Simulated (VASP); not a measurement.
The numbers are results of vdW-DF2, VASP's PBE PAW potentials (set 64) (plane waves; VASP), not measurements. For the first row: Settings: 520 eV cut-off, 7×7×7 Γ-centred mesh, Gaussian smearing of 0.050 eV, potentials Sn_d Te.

```csv
system,energy (eV/atom)
SnTe (rock salt),-1.0069
Sn (beta),-0.2512
Te (trig),-1.0022
```

The references are the elements' solids at the same level; no temperature or zero-point terms are added.  Spin-orbit coupling is left out; its effect largely, but not fully, cancels between the compound and the elements.

**Question.** What is the formation energy per atom of SnTe?

**Answer.** The references average (1×(-0.2512) + 1×(-1.0022))/2 = -0.6267 eV, so the formation energy is -1.0069 − (-0.6267) = -0.380 eV/atom.
